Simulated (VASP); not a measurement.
A 63-atom supercell of MgO (rock salt) holds F on the O site with a neighbouring Mg vacancy in charge state -1. It is relaxed twice, with the total moment held at 0 and at 2 μB. All values below come from PBE GGA, VASP's PBE PAW potentials (set 64) (plane waves; VASP). Numerical set-up: PREC = Normal, LREAL = Auto, ISYM = 0, NELECT = 256.0, EDIFF = 1E-5, 400 eV cut-off, 1×1×1 Γ-centred mesh, Gaussian smearing of 0.050 eV, potentials Mg O F.

The cell is charged, with a uniform compensating background. The supercell is sampled at Γ alone, which is coarse: total energies, pressure and levels can be off, energies of defects by several tenths of an eV.

**Question.** Which spin state lies lower, and by how much?

**Answer.** The state with 0 μB lies lower, by 4.35 eV.

The cell is a supercell with a defect, built from MgO (rock salt).
